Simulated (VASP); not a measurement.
Calculation: PBEsol GGA, VASP's PBE PAW potentials (set 64) (plane waves; VASP).

The input files of a VASP run:

### INCAR
```
SYSTEM = MoSe2
PREC = Accurate
ENCUT = 400
EDIFF = 1E-6
NELM = 100
ALGO = Normal
LREAL = .FALSE.
LASPH = .TRUE.
ISMEAR = 0
SIGMA = 0.05
GGA = PS
LMAXMIX = 4
LWAVE = .FALSE.
LCHARG = .FALSE.
IBRION = 2
ISIF = 3
NSW = 60
EDIFFG = -0.02
```

POSCAR:
```
MoSe2
1.0
  3.2688576282   0.0000000000   0.0000000000
 -1.6344288141   2.8309136461   0.0000000000
  0.0000000000   0.0000000000   7.2546463287
Mo Se
1 2
Cart
  3.2688576282   0.0000000000   0.0000000000
 -0.0000016344   1.8872767077   1.6656141269
 -0.0000016344   1.8872767077   5.5890322018
```

File KPOINTS:
```
Automatic mesh
0
Gamma
7 7 3
0 0 0
```

POTCAR, in this order: Mo_sv Se (PBE.64 set). Program: vasp_std.

The resulting files:

### OSZICAR
```
       N       E                     dE             d eps       ncg     rms          rms(c)
DAV:   1     0.144869421866E+03    0.14487E+03   -0.11889E+04   592   0.116E+03
DAV:   2    -0.174616539500E+02   -0.16233E+03   -0.16010E+03   731   0.296E+02
DAV:   3    -0.226163163500E+02   -0.51547E+01   -0.51255E+01   667   0.498E+01
DAV:   4    -0.226650445250E+02   -0.48728E-01   -0.48646E-01   717   0.485E+00
DAV:   5    -0.226654165462E+02   -0.37202E-03   -0.37197E-03   632   0.419E-01    0.193E+01
DAV:   6    -0.219651993485E+02    0.70022E+00   -0.84407E+00   579   0.188E+01    0.533E+00
DAV:   7    -0.217139119555E+02    0.25129E+00   -0.41311E+00   577   0.116E+01    0.472E+00
DAV:   8    -0.215912779029E+02    0.12263E+00   -0.57032E-01   579   0.493E+00    0.114E+00
DAV:   9    -0.215901952747E+02    0.10826E-02   -0.36606E-02   605   0.116E+00    0.540E-01
DAV:  10    -0.215895333069E+02    0.66197E-03   -0.77314E-03   554   0.673E-01    0.663E-02
DAV:  11    -0.215897019197E+02   -0.16861E-03   -0.38234E-04   689   0.137E-01    0.385E-02
DAV:  12    -0.215897819246E+02   -0.80005E-04   -0.10088E-04   637   0.669E-02    0.309E-02
DAV:  13    -0.215898128637E+02   -0.30939E-04   -0.60323E-05   576   0.407E-02    0.813E-03
DAV:  14    -0.215898155209E+02   -0.26572E-05   -0.56058E-06   689   0.136E-02    0.416E-03
DAV:  15    -0.215898156953E+02   -0.17446E-06   -0.27291E-07   343   0.301E-03
   1 F= -.21589816E+02 E0= -.21589816E+02  d E =-.215898E+02
```

OUTCAR:
```
------------------------ aborting loop because EDIFF is reached ----------------------------------------
  FORCE on cell =-STRESS in cart. coord.  units (eV):
  Direction    XX          YY          ZZ          XY          YZ          ZX
  --------------------------------------------------------------------------------------
  Total       -0.0516560     -0.0516560      0.0413960      0.0000000      0.0000000      0.0000000
  in kB       -1.2327997     -1.2327996      0.9879389      0.0000000      0.0000000      0.0000000
  external PRESSURE =      -0.4925534 kB  Pullay stress =       0.0000000 kB
  volume of cell :       67.13
      direct lattice vectors                 reciprocal lattice vectors
     3.268857628  0.000000000  0.000000000     0.305917269  0.176621424  0.000000000
    -1.634428814  2.830913646  0.000000000     0.000000000  0.353242848  0.000000000
     0.000000000  0.000000000  7.254646329     0.000000000  0.000000000  0.137842695
 POSITION                                       TOTAL-FORCE (eV/Angst)
 -----------------------------------------------------------------------------------
      0.00000      0.00000      0.00000        -0.000000      0.000000      0.000000
     -0.00000      1.88728      1.66561        -0.000000     -0.000000     -0.010184
     -0.00000      1.88728      5.58903         0.000000     -0.000000      0.010184
 -----------------------------------------------------------------------------------
    total drift:                                0.001054     -0.000610      0.000000
  FREE ENERGIE OF THE ION-ELECTRON SYSTEM (eV)
  ---------------------------------------------------
  free  energy   TOTEN  =       -21.5898156953 eV

  energy  without entropy=      -21.5898156953  energy(sigma->0) =      -21.58981570

 reached required accuracy - stopping structural energy minimisation
```
(Selected blocks of OUTCAR.)

Without a dispersion term in the relaxation, distances and binding between the weakly bound layers, chains or molecules are unreliable, and so is what depends on them.

The structure comes from a computed database's MoSe2 entry (P-6m2); how it stands against other phases isn't given here. It was relaxed first, which changed the volume by -60 %. The start is the result of an earlier pass.
